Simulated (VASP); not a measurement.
VASP runs on K2NiO2 (space group I4/mmm) share one base input (PBEsol GGA, plane waves, VASP's PBE PAW potentials (set 64)) and change the settings named in each case.

### POSCAR
```
K2NiO2
1.0
 -1.9618350000   1.9618350000   6.3698650000
  1.9618350000  -1.9618350000   6.3698650000
  1.9618350000   1.9618350000  -6.3698650000
K Ni O
2 1 2
direct
  0.6544100000   0.6544100000   0.0000000000
  0.3455900000   0.3455900000   0.0000000000
  0.0000000000   0.0000000000   0.0000000000
  0.1327100000   0.1327100000   0.0000000000
  0.8672900000   0.8672900000   0.0000000000
```

**KPOINTS**
```
Automatic mesh
0
gamma
 5 5 5
```

INCAR:
```
ALGO  =  Normal
EDIFF  =  1E-6
ENCUT  =  400
GGA  =  PS
ISIF  =  2
ISMEAR  =  -1
ISPIN  =  2
LASPH  =  T
LCHARG  =  F
LMAXMIX  =  4
LORBIT  =  11
LREAL  =  F
LWAVE  =  F
NELM  =  100
PREC  =  Accurate
SIGMA  =  0.05
SYSTEM  =  K2NiO2
```

POTCAR, in this order: K_sv Ni O (PBE.64 set). Program: vasp_std. The INCAR's line for the spin-polarised start is left out here.

```json
[
 {"change": "base run", "E(σ→0) (eV/atom)": "-4.9070", "pressure (GPa)": "-2.76", "largest force (eV/Å)": "0.129", "−TS (eV)": "0.0000"},
 {"change": "GGA removed, POTCAR K_sv Ni O (LDA.64 set)", "E(σ→0) (eV/atom)": "-5.1978", "pressure (GPa)": "?", "largest force (eV/Å)": "?", "−TS (eV)": "-0.0003"},
 {"change": "KPOINTS 6×6×6 Γ-centred mesh", "E(σ→0) (eV/atom)": "-4.9070", "pressure (GPa)": "-2.76", "largest force (eV/Å)": "0.128", "−TS (eV)": "-0.0001"},
 {"change": "LDAU = .TRUE., LDAUJ = 0 0 0, LDAUL = -1 2 -1, LDAUTYPE = 2, LDAUU = 0 6.0 0", "E(σ→0) (eV/atom)": "-4.4174", "pressure (GPa)": "-3.81", "largest force (eV/Å)": "0.730", "−TS (eV)": "0.0000"}
]
```

Task: Fill in the missing entries.

Result: 
- GGA removed, POTCAR K_sv Ni O (LDA.64 set), pressure (GPa): -5.41
- GGA removed, POTCAR K_sv Ni O (LDA.64 set), largest force (eV/Å): 0.429

Energies of different potentials or functionals have different zeros.  The run has a spin-polarised start. Other spin orders were not tried in this run. At 400 eV the pressure can carry a Pulay error.

Left out are runs that ran out of time, are held back, or changed the cell or the kind of run, fixed moments of cells without a moment, rows past the twelfth, gaps on odd meshes, pressures of charged cells and columns that move by less than the noise.

The structure comes from a computed database's K2NiO2 entry; how it stands against other phases isn't given here. The cell was not relaxed at this level, forces remain on its atoms.
